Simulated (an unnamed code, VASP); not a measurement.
# Ga13O20 (amorphous Ga2O3): VASP beside the unnamed code, part 2 of 2

Aim: how closely do two programs agree when they are given the same cell, functional and k mesh? Of the first pair: The structure shown is the start of the unnamed-code relaxation below; VASP solves that cell, so the two are compared at the walk's first step.

VASP 6.6.1 and the unnamed code.

So far: Set-up; the unnamed code: relaxation, RPBE.

### Step 3. VASP: single point, RPBE, start cell, pair 1

Level of this step: RPBE, spin-polarised from a ferromagnetic start; plane waves and PAW (Ga_d, O) (VASP).

The same cell, functional, mesh and smearing now go to VASP, with its own data sets.

Lines of VASP's logs that name or quote its potential files are left out.

Contents of INCAR:

```
SYSTEM = Ga13O20
PREC = Accurate
ENCUT = 520
EDIFF = 1E-06
NELM = 200
ISMEAR = -1
SIGMA = 0.025
LREAL = Auto
ALGO = Normal
GGA = RP
NBANDS = 504
ISPIN = 2
MAGMOM = 0 -0 0 -0 0 -0 0 0 0 -0 0 0 0 -0 0 -0 -0 -0 -0 -0 -0 -0 0 0 0 0 0 -0 -0 -0 0 -0 0 -0 0 -0 -0 0 0 0.02 0.01 0.02 0.1 0.01 0 0.04 -0 0 0 -0 0 0 0 0.01 0 0 0 0 0 -0 0.04 0 0.53 0 0 0.01 0.43 0 0 0.01 0 0.01 0 0 0 0.03 0 0 0 -0 0 0 0.43 0 0.29 0 0.02 0 0 -0 0.01 0 0 0.01 0 0 0 0.19 0.41
LORBIT = 11
LWAVE = .FALSE.
LCHARG = .FALSE.
ISIF = 2
LASPH = .TRUE.
GGA_COMPAT = .FALSE.
NCORE = 2
```

Contents of POSCAR:

```
Ga13O20
1.0
   10.0557800000      0.0000000000      0.0000000000
    0.0000000000     10.0557800000      0.0000000000
    0.0000000000      0.0000000000     10.0557800000
Ga O
39 60
Direct
    0.5582461032      0.0728138444      0.0281927409
    0.7940806183      0.8773163295      0.6289119293
[... 1 atom line left out ...]
    0.7193077016      0.5072803900      0.7793627148
[... 1 atom line left out ...]
    0.4512131331      0.3161365901      0.8070383401
[... 1 atom line left out ...]
    0.9927922051      0.5209740070      0.0103522551
[... 2 atom lines left out ...]
    0.7038936810      0.1217807072      0.7627553507
    0.7698855782      0.3123377799      0.9731318704
    0.7763992450      0.3875383113      0.2825141361
[... 3 atom lines left out ...]
    0.5754004165      0.6801958675      0.4111665132
[... 3 atom lines left out ...]
    0.2531777744      0.6072527442      0.9145088695
[... 1 atom line left out ...]
    0.7565698534      0.6672978128      0.1774402384
[... 4 atom lines left out ...]
    0.4515313581      0.6371459996      0.6916320763
[... 1 atom line left out ...]
    0.4605609908      0.7826046314      0.1233917210
[... 2 atom lines left out ...]
    0.2799981702      0.5127200476      0.2074627727
    0.4108482882      0.2339152209      0.2742999549
    0.1852665830      0.3297009282      0.8595554000
    0.6718722963      0.7991722174      0.8906320544
[... 3 atom lines left out ...]
    0.1319639053      0.4272667063      0.1063865757
[... 1 atom line left out ...]
    0.1706182912      0.1776291844      0.9800035403
[... 2 atom lines left out ...]
    0.6973700698      0.5597875053      0.3340168540
    0.9369536724      0.2512982583      0.0278148488
[... 2 atom lines left out ...]
    0.1848091346      0.4252280778      0.3563025444
    0.5160415204      0.0997336855      0.2047578607
    0.5517125474      0.1986220860      0.6682723767
    0.6900011735      0.2579014258      0.3939425882
    0.5987998942      0.6503423901      0.8026528027
    0.3293329806      0.6485225413      0.0821119794
[... 4 atom lines left out ...]
    0.3327936769      0.7289638397      0.8003058937
[... 1 atom line left out ...]
    0.3383327798      0.4346356026      0.9162889403
    0.4088792714      0.5825405886      0.3664360199
[... 3 atom lines left out ...]
    0.2430542434      0.1629510590      0.2475889488
    0.7980484855      0.7889691302      0.0365461456
    0.2953326346      0.2447348689      0.7313803603
[... 1 atom line left out ...]
    0.7144149932      0.1248933449      0.9512141276
[... 3 atom lines left out ...]
    0.4348344932      0.1565070039      0.9263329150
[... 5 atom lines left out ...]
    0.5887459750      0.8098824756      0.2734944480
[... 2 atom lines left out ...]
    0.5893625358      0.6314875624      0.0897692670
[... 1 atom line left out ...]
    0.6789726903      0.3459105112      0.1342014245
[... 2 atom lines left out ...]
    0.4111665132      0.2982066036      0.4556682823
[... 2 atom lines left out ...]
    0.5940464091      0.3955038794      0.8959523776
    0.8246401572      0.4985590377      0.9376895676
[... 1 atom line left out ...]
    0.8993036841      0.5297152483      0.1787230826
[... 1 atom line left out ...]
    0.7767870817      0.3012993522      0.7670613319
    0.4272865954      0.4573986304      0.6571345037
    0.5492363596      0.8904729419      0.0002088351
    0.4129167504      0.3861659662      0.1749342169
```

Contents of KPOINTS:

```
Automatic mesh
0
Gamma
1 1 1
0 0 0
```

The projector-augmented-wave data sets are Ga_d and O (PBE family, release 64).

Command:

```bash
$ mpirun -np 8 vasp_gam
```

Numbers of over 12 decimals in the logs are rounded to 6 here.

Log:

```text
[banner, memory and clock lines left out]
running    8 mpi-ranks, on    1 nodes
[...]
|                                                                             |
|               ----> ADVICE to this user running VASP <----                  |
|                                                                             |
|     You enforced a specific xc type in the INCAR file but a different       |
|     [... a line on the potential file left out ...]
|     I HOPE YOU KNOW WHAT YOU ARE DOING!                                     |
|                                                                             |

 LDA part: xc-table for (Slater+PW92), standard interpolation
 POSCAR, INCAR and KPOINTS ok, starting setup
[...]
entering main loop
       N       E                     dE             d eps       ncg     rms          rms(c)
DAV:   1     0.260347458311E+05    0.26035E+05   -0.29456E+05  2032   0.370E+03
DAV:   2     0.622464829679E+04   -0.19810E+05   -0.18825E+05  2016   0.108E+03
DAV:   3     0.355643215683E+03   -0.58690E+04   -0.55194E+04  2520   0.398E+02
DAV:   4    -0.518168435210E+03   -0.87381E+03   -0.84284E+03  2296   0.160E+02
[...]
DAV:  36    -0.526120226259E+03   -0.13287E-04   -0.54422E-05  2352   0.205E-02    0.150E-02
DAV:  37    -0.526120227689E+03   -0.14299E-05   -0.95982E-06  2328   0.224E-02    0.144E-02
DAV:  38    -0.526120227415E+03    0.27406E-06   -0.48034E-06  1824   0.848E-03
   1 F= -.52612023E+03 E0= -.52611198E+03  d E =-.164909E-01  mag=     2.9995
```

OUTCAR, selected parts (step 3):

```text
  Total      106.8884358     92.3930337     85.2174557     -2.1663136      1.6497308    -10.4659251
  in kB      168.4201363    145.5802697    134.2739781     -3.4133798      2.5994195    -16.4907692
  external PRESSURE =     149.4247947 kB  Pullay stress =       0.0000000 kB

 POSITION                                       TOTAL-FORCE (eV/Angst)
 -----------------------------------------------------------------------------------
      5.61360      0.73220      0.28350        -0.141793      0.405518      0.085140
      7.98510      8.82210      6.32420        -0.029429     -0.056895     -0.095850
      9.37090      3.46220      6.78600         0.238187      0.160450     -0.219255
[...]
8.29240      5.01340      9.42920         0.287151      0.002643     -0.117040
      7.29620      7.41990      5.26880         0.035896      0.039534      0.072568
      9.04320      5.32670      1.79720         0.140498      0.151590     -0.026629
      6.67630      4.85600      5.91520        -0.040516     -0.053901     -0.002988
      7.81120      3.02980      7.71340        -0.408420     -0.057900      0.251739
      4.29670      4.59950      6.60800        -0.092483      0.024090      0.077358
      5.52300      8.95440      0.00210         0.091631     -0.135074     -0.065902
      4.15220      3.88320      1.75910         0.220808      0.177522     -0.323135
 -----------------------------------------------------------------------------------
    total drift:                                0.003681     -0.010369     -0.025620

  FREE ENERGIE OF THE ION-ELECTRON SYSTEM (eV)
  ---------------------------------------------------
  free  energy   TOTEN  =      -526.1202274150 eV

  energy  without entropy=     -526.1037365539  energy(sigma->0) =     -526.11198198

 magnetization (x)
# of ion       s       p       d       tot
------------------------------------------
    1       -0.000   0.001   0.001   0.001
    2       -0.000  -0.000   0.000  -0.000
    3       -0.000   0.002   0.004   0.006
    4       -0.003  -0.003   0.002  -0.005
    5       -0.000  -0.000   0.000   0.000
    6       -0.004  -0.007   0.002  -0.009
    7       -0.000   0.000   0.001   0.001
    8       -0.001  -0.000   0.001  -0.001
    9       -0.000  -0.000   0.000  -0.000
   10       -0.000   0.000   0.000   0.000
   11       -0.001  -0.001   0.000  -0.001
   12       -0.005  -0.007   0.005  -0.007
   13       -0.005  -0.004   0.005  -0.003
[...]
--------------------------------------------------
tot         -0.013   2.445   0.048   2.480

[... 3 further parts left out ...]
[key lines of the parts left out:]
E-fermi :   4.6653
```

The run ends at a pressure of 14.94 GPa, with forces up to 1.5 eV/Å.

### Step 4. Differences

Known differences besides the potentials themselves: VASP starts from the moments at which the unnamed code ended; the cutoff is 420 eV in the unnamed code and 520 eV in VASP (PREC = Accurate, projectors in real space); the unnamed code makes its cores anew for this functional, VASP keeps those of its PBE data sets. Total energies have different zeros and are not compared.

Forces on 8 of the 99 atoms, those with the largest forces and the largest differences (eV/Å; atoms numbered as in POSCAR):

```csv
atom,"unnamed code x, y, z","VASP x, y, z"
Ga4,"-0.460, 0.196, 0.453","-0.478, 0.257, 0.474"
Ga6,"0.469, 0.136, 0.710","0.489, 0.144, 0.745"
Ga12,"-1.058, 0.761, 0.785","-1.034, 0.747, 0.840"
Ga18,"0.035, -0.034, -0.081","0.015, 0.008, -0.029"
Ga21,"0.402, 0.208, 0.461","0.454, 0.247, 0.456"
Ga33,"0.876, -0.186, -0.521","0.927, -0.196, -0.566"
O83,"0.531, 0.235, -0.403","0.529, 0.198, -0.425"
O91,"0.694, -0.305, -0.877","0.654, -0.312, -0.864"
```

The forces differ by 21 meV/Å r.m.s., which is 10.6 % of the r.m.s. force of 0.200 eV/Å (both taken over all components). Moments aren't recorded for both runs of this pair, so they may hold unlike magnetic states.

### Step 5. The unnamed code: relaxation, RPBE

This run makes the geometry at which the two programs are then compared.

The structure compared here is the end of the unnamed-code relaxation.

This is the run of step 2 again, met here at its other cell.

### Step 6. VASP: single point, RPBE, relaxed atoms in a fixed cell, pair 2

The same cell, functional, mesh and smearing now go to VASP, with its own data sets.

INCAR is that of step 3.

Contents of POSCAR:

```
Ga13O20
1.0
   10.0557800000      0.0000000000      0.0000000000
    0.0000000000     10.0557800000      0.0000000000
    0.0000000000      0.0000000000     10.0557800000
Ga O
39 60
Direct
    0.5582700000      0.0726100000      0.0302900000
    0.7995500000      0.8712000000      0.6472000000
[... 1 atom line left out ...]
    0.7089500000      0.5175400000      0.7660500000
[... 1 atom line left out ...]
    0.4376800000      0.3173700000      0.8279600000
[... 1 atom line left out ...]
    0.9726900000      0.4809500000      0.0022900000
[... 3 atom lines left out ...]
    0.7231400000      0.3456400000      0.9864500000
    0.7709700000      0.3848000000      0.2894300000
[... 3 atom lines left out ...]
    0.5855900000      0.6612800000      0.4330400000
[... 3 atom lines left out ...]
    0.2378800000      0.6076800000      0.9249600000
    0.1335800000      0.2439300000      0.1463900000
    0.7701600000      0.6784500000      0.1820200000
[... 4 atom lines left out ...]
    0.4361100000      0.6269100000      0.6972300000
[... 1 atom line left out ...]
    0.4811400000      0.7717300000      0.1383700000
[... 2 atom lines left out ...]
    0.3084000000      0.5111600000      0.2035900000
    0.4387700000      0.2383400000      0.2739700000
    0.1637500000      0.3354800000      0.8322200000
    0.6627600000      0.7927000000      0.9015800000
[... 3 atom lines left out ...]
    0.1363500000      0.4358600000      0.1203900000
[... 4 atom lines left out ...]
    0.7106500000      0.5649800000      0.3264400000
    0.9082900000      0.2945200000      0.0201000000
[... 2 atom lines left out ...]
    0.1982200000      0.4146200000      0.3582300000
    0.5296400000      0.0904300000      0.2101000000
    0.5285400000      0.1865900000      0.6730100000
    0.6898000000      0.2602500000      0.4099000000
    0.5946200000      0.6633300000      0.7840200000
    0.3429500000      0.6527500000      0.0801900000
[... 4 atom lines left out ...]
    0.3207000000      0.7225000000      0.8044300000
[... 1 atom line left out ...]
    0.3097200000      0.4314700000      0.9089000000
    0.4182800000      0.5746900000      0.3641600000
[... 3 atom lines left out ...]
    0.2712900000      0.1588400000      0.2453400000
    0.7692600000      0.8348000000      0.0587100000
    0.2836300000      0.2211700000      0.7446600000
    0.1741500000      0.6610500000      0.2722800000
    0.7080800000      0.1443200000      0.9446900000
[... 3 atom lines left out ...]
    0.4274900000      0.1631200000      0.9438800000
[... 5 atom lines left out ...]
    0.5960100000      0.7982800000      0.2909800000
[... 2 atom lines left out ...]
    0.6210900000      0.6602600000      0.0643500000
[... 1 atom line left out ...]
    0.6590800000      0.3340000000      0.1564000000
[... 2 atom lines left out ...]
    0.4210600000      0.2926400000      0.4572200000
[... 2 atom lines left out ...]
    0.5915400000      0.4016400000      0.8703900000
    0.8054000000      0.5110900000      0.9266800000
[... 1 atom line left out ...]
    0.9027400000      0.5384600000      0.1668400000
[... 1 atom line left out ...]
    0.7466000000      0.2974600000      0.6928200000
    0.4231500000      0.4432700000      0.6631400000
    0.5173000000      0.8933400000      0.9991500000
    0.4291500000      0.3775100000      0.1549500000
```

KPOINTS is that of step 3.

Command:

```bash
$ mpirun -np 8 vasp_gam
```

Log:

```text
[banner, memory and clock lines left out]
running    8 mpi-ranks, on    1 nodes
[...]
[... a notice as in an earlier step ...]

 LDA part: xc-table for (Slater+PW92), standard interpolation
 POSCAR, INCAR and KPOINTS ok, starting setup
[...]
entering main loop
       N       E                     dE             d eps       ncg     rms          rms(c)
DAV:   1     0.260149770199E+05    0.26015E+05   -0.29474E+05  2024   0.370E+03
DAV:   2     0.616573533317E+04   -0.19849E+05   -0.18921E+05  2016   0.107E+03
DAV:   3     0.327483196223E+03   -0.58383E+04   -0.54813E+04  2544   0.397E+02
DAV:   4    -0.526733661321E+03   -0.85422E+03   -0.82597E+03  2320   0.158E+02
[...]
DAV:  20    -0.527401097229E+03    0.58969E-06   -0.27179E-05  2784   0.359E-02    0.104E-02
DAV:  21    -0.527401097064E+03    0.16530E-06   -0.18657E-05  2672   0.153E-02    0.501E-03
DAV:  22    -0.527401096975E+03    0.88970E-07   -0.30001E-06  1704   0.196E-02
   1 F= -.52740110E+03 E0= -.52740000E+03  d E =-.220045E-02  mag=     2.9970
```

Parts of OUTCAR (step 6):

```text
  Total      103.0952272     90.4369332     80.8859991     -4.8686606      1.6253828     -1.8082419
[...]
8.09893      5.13941      9.31849         0.038776      0.034173      0.014321
      7.45978      7.46249      5.28582         0.008070      0.030842      0.013711
      9.07775      5.41464      1.67771         0.011124     -0.031532     -0.024680
      6.50217      5.11115      5.67578        -0.022406     -0.016273      0.002540
      7.50765      2.99119      6.96685         0.008877      0.009739      0.012773
      4.25510      4.45743      6.66839         0.015345      0.003527     -0.003281
      5.20185      8.98323     10.04723        -0.012291     -0.003350      0.002972
      4.31544      3.79616      1.55814         0.029623     -0.058543      0.018285
 -----------------------------------------------------------------------------------
    total drift:                               -0.016185      0.005749     -0.000528

  FREE ENERGIE OF THE ION-ELECTRON SYSTEM (eV)
  ---------------------------------------------------
  free  energy   TOTEN  =      -527.4010969749 eV

  energy  without entropy=     -527.3988965252  energy(sigma->0) =     -527.39999675

 magnetization (x)
# of ion       s       p       d       tot
------------------------------------------
    1       -0.001  -0.002   0.001  -0.002
    2       -0.000  -0.000   0.000  -0.000
    3       -0.000  -0.000   0.000  -0.000
    4       -0.000  -0.000   0.000  -0.000
    5       -0.001  -0.001   0.001  -0.001
    6       -0.000  -0.001   0.000  -0.001
    7       -0.000  -0.000   0.000   0.000
    8       -0.001  -0.001   0.002   0.000
    9       -0.003  -0.004   0.004  -0.004
   10       -0.000  -0.000   0.000  -0.000
   11       -0.000  -0.000   0.000  -0.000
   12       -0.003  -0.003   0.005  -0.001
   13       -0.002   0.000   0.004   0.002
[...]
--------------------------------------------------
tot         -0.009   2.494   0.053   2.538

[... 1 part as in an earlier step ...]

[... 1 further part left out ...]
[key lines of the parts left out:]
E-fermi :   4.6112
```

The run ends at a pressure of 14.41 GPa, with forces up to 0.10 eV/Å.

### Step 7. Differences

What differs besides the data sets and the points named for the pairs above, as far as they apply: site moments are counted in spheres of each program's own size. Total energies have different zeros and are not compared.

Both answers:

```csv
quantity,unnamed code,VASP,difference
total moment (μB),3.00,3.00,0.00
moment on O63 (μB),0.53,0.51,+0.02
moment on O83 (μB),0.42,0.41,+0.02
moment on O67 (μB),0.43,0.41,+0.02
moment on O99 (μB),0.41,0.41,0.00
moment on O85 (μB),0.29,0.29,0.00
moment on O98 (μB),0.19,0.18,0.00
moment on O43 (μB),0.10,0.10,0.00
```

Forces on 9 of the 99 atoms, those with the largest forces and the largest differences (eV/Å; atoms numbered as in POSCAR):

```csv
atom,"unnamed code x, y, z","VASP x, y, z"
Ga2,"-0.003, -0.001, 0.012","0.007, -0.057, -0.013"
Ga5,"-0.008, -0.025, 0.010","-0.027, -0.047, 0.044"
Ga6,"-0.011, 0.008, 0.014","0.057, 0.042, 0.072"
Ga12,"0.003, -0.015, 0.022","-0.052, -0.003, 0.049"
Ga13,"-0.029, -0.012, -0.035","-0.047, -0.047, -0.079"
Ga14,"0.018, 0.015, 0.002","0.061, 0.029, -0.023"
Ga29,"0.010, -0.008, -0.001","0.012, 0.051, 0.034"
Ga34,"-0.001, 0.027, -0.033","0.026, 0.025, -0.067"
O91,"-0.032, -0.004, -0.023","-0.073, -0.044, -0.021"
```

The forces differ by 21 meV/Å r.m.s., which is 86.8 % of the r.m.s. force of 0.025 eV/Å (both taken over all components).

### Step 8. Results

| Property | Result |
| --- | --- |
| r.m.s. force difference (single point, RPBE, start cell, pair 1) | 21 meV/Å |
| r.m.s. force difference (single point, RPBE, relaxed atoms in a fixed cell, pair 2) | 21 meV/Å |

In words: The r.m.s. force difference is 21 meV/Å (single point, RPBE, relaxed atoms in a fixed cell, pair 2), beyond the 12 meV/Å picked in this series as the mark of a large difference. What causes the difference of the single point, RPBE, start cell, pair 1 pair stays open here. What causes the difference of the single point, RPBE, relaxed atoms in a fixed cell, pair 2 pair stays open here. Such differences can come from data sets, numerical settings and the points named under the comparisons, not from the functional's error against experiment.

[Lines on the potential files, build, host, timing and source positions are cut from VASP's logs without a mark.]

[Logs are printed without paths, hosts, clocks, repeated set-up lines and the standing remarks that a program may print on its own settings, such as how far it seeks lower states.]

[Hosts, paths, dates, database ids (printed as entryN), source tags and the programs' standing remarks are cut or masked in the printed files.]

[VASP runs that did not converge can be left out without a line of their own.]
